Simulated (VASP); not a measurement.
Crystal: Cd2SeO.

```
CELL_PARAMETERS angstrom
3.98842 0.00000 0.00000
0.00000 4.01694 0.00000
0.00000 0.00000 5.36109
ATOMIC_POSITIONS crystal
O 0.00000 0.00000 0.99906
Cd 0.00000 0.50000 0.81332
Cd 0.50000 0.00000 0.18854
Se 0.50000 0.50000 0.49909
```

The cell was built by a generator and needn't be a form met in nature.

The cell isn't the ideal one: uniaxial_x strain -0.7%.

Base run:

| Property | Result |
| --- | --- |
| Program | VASP 6.6.1 |
| Functional | r2SCAN |
| Potentials or basis | VASP PAW PBE potentials, release 64 (O, Cd, Se) |
| Cutoff | 520 eV |
| k mesh | 6 × 6 × 6 |
| Occupations | fermi-dirac, width 0.02 eV |
| Spin | no spin polarisation |

Its results: band gap on the k mesh none (metal or under the smearing width); pressure 1.2 GPa; largest force 0.055 eV/Å.

The run is repeated on the same cell with these changes: functional from r2SCAN to PBE; further incar settings from ALGO = Normal; EDIFF = 1e-06; NBANDS = 26 to ALGO = Fast; EDIFF = 1e-06; NBANDS = 26. What comes out?

Band gap on the k mesh none (metal or under the smearing width); pressure 3.6 GPa; largest force 0.134 eV/Å.

Caveats: the PAW data sets were made with another functional, which shifts forces and pressure a little (some runs).

Wall time of the runs with 4 atoms in the input: PBE single point, 67 s; r2SCAN single point, 5.1 min. They ran on one MPI rank of Intel Xeon 6975P-C (Granite Rapids). Launch command: `mpirun -np 1 vasp_std > vasp.out`. Each time covers all that its run computed. The hosts were shared with other jobs.
